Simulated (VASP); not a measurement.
Input of a VASP 6.6.1 run:

INCAR

```
SYSTEM = SmGaTe3
PREC = Accurate
ENCUT = 500
EDIFF = 1E-7
ISMEAR = 0
SIGMA = 0.1
LREAL = .FALSE.
LASPH = .TRUE.
NELM = 200
ALGO = Normal
ISIF = 3
LWAVE = .FALSE.
LCHARG = .FALSE.
GGA = PE
IBRION = 2
NSW = 90
EDIFFG = -0.04
GGA_COMPAT = .FALSE.
NELMIN = 4
LMAXMIX = 6
```

File KPOINTS:

```
regular mesh
0
G
  6 6 4
  0 0 0
```

The input POSCAR:

```
SmGaTe3
1.0
    5.3427957900      0.0000000000      0.0000000000
   -2.6713979000      4.6269968800      0.0000000000
    0.0000000000      0.0000000000      6.9178575300
Sm Ga Te
1 1 3
Direct
    0.0000000000      0.0000000000      0.0000000000
    0.0000000000      0.0000000000      0.5000000000
    0.5000000000      0.0000000000      0.0000000000
    0.0000000000      0.5000000000      0.0000000000
    0.5000000000      0.5000000000      0.0000000000
```

Potentials or basis: VASP PAW PBE potentials, release 64 (Sm_3, Ga_d, Te), 4f in core.

Launch:

```sh
$ cat potpaw_PBE.64/Sm_3/POTCAR potpaw_PBE.64/Ga_d/POTCAR potpaw_PBE.64/Te/POTCAR > POTCAR
$ mpirun -np 1 vasp_std > vasp.out
```

**Question.** What does it give for the band gap on the k mesh?

**Answer.** Zero (bands 21 and 22 overlap by 2.10 eV).

**Question.** What does it give for the relaxed cell?

**Answer.** a = 6.406 Å, b = 6.406 Å, c = 6.221 Å, α = 90.00°, β = 90.00°, γ = 120.00°.

Step by step:
| step | energy change (eV) | largest force (eV/Å) | pressure (GPa) | volume (Å³) |
| --- | --- | --- | --- | --- |
| 1 | 0.0000 | 0.0000 | 33.03 | 171.02 |
| 2 | -2.9068 | 0.0000 | -4.97 | 385.64 |
| 3 | -8.0184 | 0.0000 | -2.05 | 253.77 |
| 4 | -8.0760 | 0.0000 | -1.50 | 248.85 |
| 5 | -8.0970 | 0.0000 | -0.69 | 242.73 |
| 6 | -8.0964 | 0.0000 | -0.91 | 244.28 |
| 7 | -8.1770 | 0.0000 | -0.77 | 237.56 |
| 8 | -8.2568 | 0.0000 | -0.42 | 226.90 |
| 9 | -8.0934 | 0.0000 | 0.90 | 205.59 |
| 10 | -8.2651 | 0.0000 | -0.28 | 223.51 |
| 11 | -8.2656 | 0.0000 | -0.23 | 222.42 |
| 12 | -8.2659 | 0.0000 | 0.21 | 219.84 |
| 13 | -8.2671 | 0.0000 | 0.00 | 221.05 |

Caveat: the electronic state changed during the relaxation; the volume moved by over 15 % at a fixed basis, so the end points are rough; spin-orbit coupling is left out, which moves the levels of the heavy elements; the 4f electrons are frozen in the core, so they carry no moment and show no levels. Spin polarisation is off, so any magnetic state and its effect on volume and gap are missing.

Run time: the PBE cell relaxation behind this (5 atoms in its input) took 19 min on one MPI rank of Intel Xeon Platinum 8259CL (Skylake/Cascade Lake). The host was shared, so the time is rough.
